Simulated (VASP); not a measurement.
All values below come from PBE GGA, VASP's PBE PAW potentials (set 64) (plane waves; VASP).

The input files of a VASP run:

### POSCAR
```
PbO
1
    3.9687320000     0.0000000000     0.0000000000
    0.0000000000     3.9873450000     0.0000000000
    0.0000000000     0.0000000000     5.0422390000
Pb O
2 2
Direct
  0.5000000000   0.0000000000   0.7650000000
  0.0000000000   0.5000000000   0.2350000000
  0.5000000000   0.5000000000   0.0000000000
  0.0101980000   0.0000000000   0.0000000000
```

INCAR:
```
# general
SYSTEM  = PbO
PREC    = Accurate
ENCUT   = 520   # plane-wave cut-off (eV)
LREAL   = .FALSE.   # projection in real space or not
LASPH   = .TRUE.   # aspherical one-centre terms

# electronic loop
EDIFF   = 1E-6   # SCF stop (eV)
NELM    = 100   # most electronic steps
ALGO    = Normal   # blocked Davidson
IMIX    = 1
AMIX    = 0.1
BMIX    = 1.0
LMAXMIX = 4

# smearing
ISMEAR  = 0   # Gaussian
SIGMA   = 0.05   # width (eV)

# functional
GGA     = PE

# ions
ISIF    = 2

# output
LWAVE   = .FALSE.
LCHARG  = .FALSE.
```

KPOINTS:
```
Automatic mesh
0
Gamma
5 5 4
0 0 0
```

POTCAR, in this order: Pb_d O (PBE.64 set). Program: vasp_std.

The run wrote:

File OUTCAR:
```
 ion  position               nearest neighbor table
   1  0.500  0.000  0.765-   4 2.28   3 2.32   3 2.32   4 2.35   2 3.68   2 3.68   2 3.68   2 3.68
                             2 3.88   2 3.88   2 3.88   2 3.88
   2  0.000  0.500  0.235-   3 2.31   3 2.31   4 2.32   4 2.32   1 3.68   1 3.68   1 3.68   1 3.68
                             1 3.88   1 3.88   1 3.88   1 3.88
   3  0.500  0.500  0.000-   2 2.31   2 2.31   1 2.32   1 2.32
   4  0.010  0.000  0.000-   1 2.28   2 2.32   2 2.32   1 2.35
  LATTYP: Found a simple orthorhombic cell.
 ALAT       =     3.9687320000
 B/A-ratio  =     1.0046899110
 C/A-ratio  =     1.2704911796
 Subroutine PRICEL returns:
 Original cell was already a primitive cell.
 Subroutine GETGRP returns: Found  2 space group operations
The static configuration has the point symmetry C_1h.
The dynamic configuration has the point symmetry C_1h.
 Subroutine INISYM returns: Found  2 space group operations
 Subroutine IBZKPT returns following result:
 Found     33 irreducible k-points:

 Following reciprocal coordinates:
            Coordinates               Weight
  0.000000  0.000000  0.000000      1.000000
  0.200000  0.000000  0.000000      2.000000
  0.400000  0.000000  0.000000      2.000000
  0.000000  0.200000  0.000000      2.000000
  0.200000  0.200000  0.000000      4.000000
  0.400000  0.200000  0.000000      4.000000
  0.000000  0.400000  0.000000      2.000000
  0.200000  0.400000  0.000000      4.000000
  0.400000  0.400000  0.000000      4.000000
  0.000000  0.000000  0.250000      2.000000
  0.200000  0.000000  0.250000      2.000000
  0.200000  0.000000 -0.250000      2.000000
  0.400000  0.000000  0.250000      2.000000
  0.400000  0.000000 -0.250000      2.000000
  0.000000  0.200000  0.250000      4.000000
  0.200000  0.200000  0.250000      4.000000
  0.200000 -0.200000 -0.250000      4.000000
  0.400000  0.200000  0.250000      4.000000
...
```

OSZICAR:
```
       N       E                     dE             d eps       ncg     rms          rms(c)
DAV:   1     0.449999287618E+03    0.45000E+03   -0.20187E+04  1584   0.198E+03
DAV:   2     0.318483459979E+02   -0.41815E+03   -0.41135E+03  1696   0.495E+02
DAV:   3    -0.241832223883E+02   -0.56032E+02   -0.55002E+02  2136   0.193E+02
DAV:   4    -0.259965219842E+02   -0.18133E+01   -0.18122E+01  1776   0.399E+01
DAV:   5    -0.260635975968E+02   -0.67076E-01   -0.67070E-01  2224   0.729E+00    0.124E+01
DAV:   6    -0.236921667346E+02    0.23714E+01   -0.20371E+00  2488   0.116E+01    0.873E+00
DAV:   7    -0.225097521967E+02    0.11824E+01   -0.15636E+00  2480   0.894E+00    0.584E+00
DAV:   8    -0.219559162342E+02    0.55384E+00   -0.65929E-01  2672   0.594E+00    0.410E+00
DAV:   9    -0.216937176891E+02    0.26220E+00   -0.30585E-01  2688   0.402E+00    0.307E+00
DAV:  10    -0.215688149745E+02    0.12490E+00   -0.14476E-01  2712   0.275E+00    0.250E+00
DAV:  11    -0.215070024544E+02    0.61813E-01   -0.64070E-02  2712   0.188E+00    0.218E+00
DAV:  12    -0.214743358516E+02    0.32667E-01   -0.28289E-02  2688   0.125E+00    0.197E+00
DAV:  13    -0.214556131473E+02    0.18723E-01   -0.12623E-02  2600   0.865E-01    0.180E+00
DAV:  14    -0.214439358952E+02    0.11677E-01   -0.57464E-03  2504   0.603E-01    0.165E+00
DAV:  15    -0.214361345135E+02    0.78014E-02   -0.28180E-03  2520   0.439E-01    0.151E+00
DAV:  16    -0.214306590535E+02    0.54755E-02   -0.14510E-03  2432   0.333E-01    0.137E+00
DAV:  17    -0.214267000703E+02    0.39590E-02   -0.88733E-04  2400   0.267E-01    0.125E+00
DAV:  18    -0.214237964911E+02    0.29036E-02   -0.58876E-04  2352   0.224E-01    0.113E+00
DAV:  19    -0.214216561920E+02    0.21403E-02   -0.42751E-04  2392   0.194E-01    0.102E+00
DAV:  20    -0.214200814823E+02    0.15747E-02   -0.32384E-04  2328   0.171E-01    0.922E-01
DAV:  21    -0.214189309869E+02    0.11505E-02   -0.25697E-04  2296   0.153E-01    0.831E-01
DAV:  22    -0.214181004828E+02    0.83050E-03   -0.20699E-04  2208   0.137E-01    0.748E-01
DAV:  23    -0.214175112705E+02    0.58921E-03   -0.16806E-04  2264   0.123E-01    0.674E-01
DAV:  24    -0.214171030440E+02    0.40823E-03   -0.13534E-04  2176   0.110E-01    0.607E-01
DAV:  25    -0.214168298479E+02    0.27320E-03   -0.11164E-04  2200   0.995E-02    0.546E-01
DAV:  26    -0.214166566149E+02    0.17323E-03   -0.90780E-05  2128   0.896E-02    0.491E-01
DAV:  27    -0.214165565064E+02    0.10011E-03   -0.74580E-05  2128   0.809E-02    0.442E-01
DAV:  28    -0.214165092002E+02    0.47306E-04   -0.61244E-05  2104   0.728E-02    0.398E-01
DAV:  29    -0.214164992613E+02    0.99390E-05   -0.50315E-05  2128   0.656E-02    0.359E-01
DAV:  30    -0.214165150697E+02   -0.15808E-04   -0.41271E-05  2088   0.591E-02    0.323E-01
DAV:  31    -0.214165479739E+02   -0.32904E-04   -0.34219E-05  2128   0.533E-02    0.291E-01
DAV:  32    -0.214165915802E+02   -0.43606E-04   -0.28068E-05  2080   0.481E-02    0.263E-01
DAV:  33    -0.214166412047E+02   -0.49625E-04   -0.23296E-05  2120   0.434E-02    0.237E-01
DAV:  34    -0.214166935012E+02   -0.52297E-04   -0.19311E-05  2104   0.391E-02    0.213E-01
DAV:  35    -0.214167460884E+02   -0.52587E-04   -0.15979E-05  2104   0.353E-02    0.193E-01
DAV:  36    -0.214167973370E+02   -0.51249E-04   -0.13211E-05  2096   0.319E-02    0.174E-01
DAV:  37    -0.214168461751E+02   -0.48838E-04   -0.11060E-05  2048   0.289E-02    0.157E-01
DAV:  38    -0.214168919247E+02   -0.45750E-04   -0.90931E-06  1744   0.262E-02    0.142E-01
DAV:  39    -0.214169342495E+02   -0.42325E-04   -0.83399E-06  1768   0.246E-02    0.128E-01
DAV:  40    -0.214169730356E+02   -0.38786E-04   -0.66469E-06  1664   0.219E-02    0.116E-01
DAV:  41    -0.214170082709E+02   -0.35235E-04   -0.57475E-06  1776   0.201E-02    0.105E-01
DAV:  42    -0.214170400512E+02   -0.31780E-04   -0.45700E-06  1672   0.179E-02    0.946E-02
DAV:  43    -0.214170685496E+02   -0.28498E-04   -0.40596E-06  1736   0.166E-02    0.856E-02
DAV:  44    -0.214170939840E+02   -0.25434E-04   -0.32239E-06  1672   0.148E-02    0.774E-02
DAV:  45    -0.214171165853E+02   -0.22601E-04   -0.28306E-06  1744   0.136E-02    0.701E-02
DAV:  46    -0.214171365962E+02   -0.20011E-04   -0.22698E-06  1576   0.122E-02    0.635E-02
DAV:  47    -0.214171542518E+02   -0.17656E-04   -0.19847E-06  1552   0.118E-02    0.575E-02
DAV:  48    -0.214171697863E+02   -0.15534E-04   -0.17074E-06  1480   0.114E-02    0.521E-02
DAV:  49    -0.214171834252E+02   -0.13639E-04   -0.15477E-06  1440   0.109E-02    0.472E-02
DAV:  50    -0.214171953771E+02   -0.11952E-04   -0.13201E-06  1392   0.104E-02    0.428E-02
DAV:  51    -0.214172058304E+02   -0.10453E-04   -0.11717E-06  1328   0.975E-03    0.388E-02
DAV:  52    -0.214172149579E+02   -0.91275E-05   -0.99696E-07  1304   0.927E-03    0.352E-02
DAV:  53    -0.214172229168E+02   -0.79589E-05   -0.89608E-07  1240   0.874E-03    0.320E-02
DAV:  54    -0.214172298475E+02   -0.69307E-05   -0.75730E-07  1224   0.821E-03    0.290E-02
DAV:  55    -0.214172358759E+02   -0.60284E-05   -0.68020E-07  1256   0.770E-03    0.264E-02
DAV:  56    -0.214172411142E+02   -0.52383E-05   -0.57238E-07  1160   0.715E-03    0.240E-02
DAV:  57    -0.214172456618E+02   -0.45476E-05   -0.50792E-07  1192   0.664E-03    0.218E-02
DAV:  58    -0.214172496065E+02   -0.39447E-05   -0.42779E-07  1136   0.613E-03    0.198E-02
DAV:  59    -0.214172530251E+02   -0.34186E-05   -0.37366E-07  1032   0.565E-03    0.180E-02
DAV:  60    -0.214172559860E+02   -0.29609E-05   -0.32117E-07  1032   0.524E-03    0.164E-02
DAV:  61    -0.214172585492E+02   -0.25632E-05   -0.27684E-07  1016   0.481E-03    0.149E-02
DAV:  62    -0.214172607664E+02   -0.22172E-05   -0.23144E-07   944   0.441E-03    0.136E-02
DAV:  63    -0.214172626837E+02   -0.19173E-05   -0.20962E-07  1072   0.410E-03    0.124E-02
DAV:  64    -0.214172643413E+02   -0.16575E-05   -0.17070E-07   912   0.374E-03    0.113E-02
DAV:  65    -0.214172657730E+02   -0.14317E-05   -0.14789E-07   904   0.345E-03    0.103E-02
DAV:  66    -0.214172670094E+02   -0.12365E-05   -0.12797E-07   944   0.319E-03    0.934E-03
DAV:  67    -0.214172680771E+02   -0.10676E-05   -0.10983E-07   920   0.292E-03    0.852E-03
DAV:  68    -0.214172689983E+02   -0.92122E-06   -0.92024E-08   824   0.270E-03
   1 F= -.21417269E+02 E0= -.21417269E+02  d E =-.314064E-13
```

OUTCAR:
```
------------------------ aborting loop because EDIFF is reached ----------------------------------------
  FORCE on cell =-STRESS in cart. coord.  units (eV):
  Direction    XX          YY          ZZ          XY          YZ          ZX
  --------------------------------------------------------------------------------------
  Total        2.5304053      2.3215274      1.9115550      0.0000000      0.0000000     -0.1913347
  in kB       50.8091172     46.6149680     38.3829509      0.0000000      0.0000000     -3.8418933
  external PRESSURE =      45.2690121 kB  Pullay stress =       0.0000000 kB
  volume of cell :       79.79
      direct lattice vectors                 reciprocal lattice vectors
     3.968732000  0.000000000  0.000000000     0.251969647  0.000000000  0.000000000
     0.000000000  3.987345000  0.000000000     0.000000000  0.250793448  0.000000000
     0.000000000  0.000000000  5.042239000     0.000000000  0.000000000  0.198324593
 POSITION                                       TOTAL-FORCE (eV/Angst)
 -----------------------------------------------------------------------------------
      1.98437      0.00000      3.85731         0.151127      0.000000     -0.423888
      0.00000      1.99367      1.18493         0.017095      0.000000      0.407814
      1.98437      1.99367      0.00000         0.129874      0.000000     -0.040865
      0.04047      0.00000      0.00000        -0.298096      0.000000      0.056939
 -----------------------------------------------------------------------------------
    total drift:                               -0.000039      0.000000      0.000008
  FREE ENERGIE OF THE ION-ELECTRON SYSTEM (eV)
  ---------------------------------------------------
  free  energy   TOTEN  =       -21.4172689983 eV

  energy  without entropy=      -21.4172689983  energy(sigma->0) =      -21.41726900
```
(Selected blocks of OUTCAR.)

The compound is PbO in a slightly distorted litharge structure: a and b differ, and one O atom is shifted along a off its ideal site, which lowers the symmetry from P4/nmm to Pm. The cell was not relaxed at this level. The run is one of a series of settings (AMIX = 0.1, BMIX = 1.0, IMIX = 1 against the base run), some of them coarse on purpose.
